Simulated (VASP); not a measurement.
CdSe (wurtzite) is relaxed at rising pressure, each step from the one before. Symmetry mostly holds the structure type, and other phases were not tried. The mesh follows the cell, and a change of mesh leaves a small step in the series.

Data:

CdSe is taken in the hexagonal space group P6₃mc (No. 186), the wurtzite structure, Pearson symbol hP4. Cell: a = b = 4.313 Å, c = 7.032 Å, α = β = 90.00°, γ = 120.00°. Cd on 2b sees 4 Se at 2.638–2.644 Å (tetrahedral). Se on 2b is surrounded by 4 Cd at 2.638–2.644 Å (tetrahedral). (Neighbours: up to the widest gap in distance over summed covalent radii, below 1.35, at either atom; cation-cation and far metal-metal contacts left out.)

The numbers are results of PBEsol GGA, VASP's PBE PAW potentials (set 64) (plane waves; VASP 6.6.1), not measurements. Settings: 500 eV cut-off, 6×6×3 Γ-centred mesh, Gaussian smearing of 0.050 eV, potentials Cd Se.

```json
[
 {"P (GPa)": "0", "V (Å³/atom)": "28.32", "H − H(0) (eV/atom)": "0.000", "space group": "P6_3mc", "k-mesh": "6×6×3"},
 {"P (GPa)": "5", "V (Å³/atom)": "___", "H − H(0) (eV/atom)": "___", "space group": "P6_3mc", "k-mesh": "6×6×4"},
 {"P (GPa)": "10", "V (Å³/atom)": "___", "H − H(0) (eV/atom)": "___", "space group": "P6_3mc", "k-mesh": "6×6×4"},
 {"P (GPa)": "20", "V (Å³/atom)": "22.51", "H − H(0) (eV/atom)": "3.104", "space group": "P6_3mc", "k-mesh": "7×7×4"},
 {"P (GPa)": "30", "V (Å³/atom)": "20.58", "H − H(0) (eV/atom)": "4.449", "space group": "P6_3mc", "k-mesh": "7×7×3"}
]
```

### Question
Some entries are withheld; supply them.

### Answer

- 10, V (Å³/atom): 24.66
- 10, H − H(0) (eV/atom): 1.638
- 5, V (Å³/atom): 26.15
- 5, H − H(0) (eV/atom): 0.847

Pressures at which the relaxation failed are left out.

The compound is CdSe in the wurtzite structure.
